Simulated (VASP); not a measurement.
Calculation: PBE GGA with D3 dispersion (Becke-Johnson damping), VASP's PBE PAW potentials (set 64) (plane waves; VASP).

The input files of a VASP run:

### KPOINTS
```
k-points along high-symmetry lines
15
Line-mode
Reciprocal
  0.000000   0.000000   0.000000 ! GAMMA
  0.500000  -0.500000   0.500000 ! H

  0.500000  -0.500000   0.500000 ! H
  0.000000   0.000000   0.500000 ! N

  0.000000   0.000000   0.500000 ! N
  0.000000   0.000000   0.000000 ! GAMMA

  0.000000   0.000000   0.000000 ! GAMMA
  0.250000   0.250000   0.250000 ! P

  0.250000   0.250000   0.250000 ! P
  0.500000  -0.500000   0.500000 ! H

  0.250000   0.250000   0.250000 ! P
  0.000000   0.000000   0.500000 ! N
```

### INCAR
```
SYSTEM = Si
PREC = Accurate; ENCUT = 400; LREAL = F
LASPH = T; ICHARG = 11
EDIFF = 1E-7; NELM = 100; ALGO = Normal
ISMEAR = 0; SIGMA = 0.05
GGA = PE; IVDW = 12
LWAVE = F; LCHARG = F; LORBIT = 11
```

File POSCAR:
```
Si
1.0
 -3.2925290017   3.2925290017   3.2925290017
  3.2925290017  -3.2925290017   3.2925290017
  3.2925290017   3.2925290017  -3.2925290017
Si
8
Direct
  0.2042428645   0.2042428645   0.2042428645
  0.5000000000   1.0000000000   0.2957571355
  0.2957571355   0.5000000000   0.0000000000
  1.0000000000   0.2957571355   0.5000000000
  0.7957571355   0.7957571355   0.7957571355
  0.5000000000   0.0000000000   0.7042428645
  0.7042428645   0.5000000000   0.0000000000
  0.0000000000   0.7042428645   0.5000000000
```

POTCAR, in this order: Si (PBE.64 set). Program: vasp_std. Read from the step before: CHGCAR.

The resulting files:

**OUTCAR**
```
 ion  position               nearest neighbor table
   1  0.204  0.204  0.204-   5 2.33   3 2.37   4 2.37   2 2.37
   2  0.500  0.000  0.296-   6 2.33   4 2.37   1 2.37   3 2.37
   3  0.296  0.500  0.000-   7 2.33   1 2.37   2 2.37   4 2.37
   4  0.000  0.296  0.500-   8 2.33   2 2.37   1 2.37   3 2.37
   5  0.796  0.796  0.796-   1 2.33   7 2.37   6 2.37   8 2.37
   6  0.500  0.000  0.704-   2 2.33   8 2.37   7 2.37   5 2.37
   7  0.704  0.500  0.000-   3 2.33   5 2.37   8 2.37   6 2.37
   8  0.000  0.704  0.500-   4 2.33   6 2.37   5 2.37   7 2.37
  LATTYP: Found a body centered cubic cell.
 ALAT       =     6.5850580034
 Subroutine PRICEL returns:
 Original cell was already a primitive cell.
 Subroutine GETGRP returns: Found 24 space group operations
The static configuration has the point symmetry S_6 .
 The point group associated with its full space group is T_h .
The dynamic configuration has the point symmetry S_6 .
 Subroutine INISYM returns: Found 24 space group operations
   k-points           NKPTS =     90   k-points in BZ     NKDIM =     90   number of bands    NBANDS=     21
   number of dos      NEDOS =    301   number of ions     NIONS =      8
   total plane-waves  NPLWV =  64000
   dimension x,y,z NGX =    40 NGY =   40 NGZ =   40
   dimension x,y,z NGXF=    80 NGYF=   80 NGZF=   80
   ions per type =               8
   PREC   = accura    normal or accurate (medium, high low for compatibility)
...
```

### OSZICAR
```
       N       E                     dE             d eps       ncg     rms          rms(c)
DAV:   1     0.565431049618E+02    0.56543E+02   -0.10601E+04  3780   0.103E+03
DAV:   2    -0.381454209734E+02   -0.94689E+02   -0.89883E+02  5040   0.151E+02
DAV:   3    -0.423939551791E+02   -0.42485E+01   -0.41089E+01  4831   0.306E+01
DAV:   4    -0.424716264811E+02   -0.77671E-01   -0.76974E-01  4651   0.480E+00
DAV:   5    -0.424735850252E+02   -0.19585E-02   -0.19558E-02  4743   0.618E-01
DAV:   6    -0.424736342818E+02   -0.49257E-04   -0.49244E-04  4775   0.951E-02
DAV:   7    -0.424736358781E+02   -0.15963E-05   -0.15965E-05  4805   0.134E-02
DAV:   8    -0.424736359085E+02   -0.30362E-07   -0.30375E-07  3810   0.199E-03
   1 F= -.45295633E+02 E0= -.45293490E+02  d E =-.428613E-02
```

File OUTCAR:
```
 val. band max:        7.4796496874   @ k =   0.4286  -0.4286   0.4286

 cond. band min:       7.4929976661   @ k =   0.4286  -0.4286   0.5000



 k-point     1 :       0.0000    0.0000    0.0000
  band No.  band energies     occupation
      1      -5.4923      2.00000
      2      -1.0266      2.00000
      3      -0.6482      2.00000
      4      -0.6482      2.00000
      5      -0.6482      2.00000
      6       0.8504      2.00000
      7       0.8504      2.00000
      8       0.8504      2.00000
      9       2.2889      2.00000
     10       2.2889      2.00000
     11       3.1758      2.00000
     12       3.1758      2.00000
     13       3.1758      2.00000
     14       5.8804      2.00000
     15       5.8804      2.00000
     16       6.5386      2.00000
     17       9.0994      0.00000
     18       9.0994      0.00000
     19       9.0994      0.00000
     20      11.1429      0.00000
     21      11.1429      0.00000

 k-point     2 :       0.0357   -0.0357    0.0357
  band No.  band energies     occupation
      1      -5.4763      2.00000
      2      -1.0961      2.00000
      3      -0.7432      2.00000
      4      -0.6483      2.00000
      5      -0.6339      2.00000
      6       0.8110      2.00000
      7       0.8572      2.00000
      8       0.9650      2.00000
      9       2.2313      2.00000
     10       2.3520      2.00000
     11       3.1991      2.00000
     12       3.2549      2.00000
     13       3.2911      2.00000
     14       5.7571      2.00000
     15       5.8847      2.00000
     16       6.4873      2.00000
     17       9.1088      0.00000
     18       9.1161      0.00000
     19       9.2907      0.00000
     20      10.9430      0.00000
     21      11.0729      0.00000

 k-point     3 :       0.0714   -0.0714    0.0714
  band No.  band energies     occupation
      1      -5.4285      2.00000
      2      -1.2606      2.00000
      3      -0.9677      2.00000
      4      -0.6521      2.00000
...
```

The density is held fixed in this step, so its total energy and stress have no physical meaning.

The structure comes from a measured Si entry (Ia-3) of the Crystallography Open Database, whose conditions weren't checked. It was relaxed first.
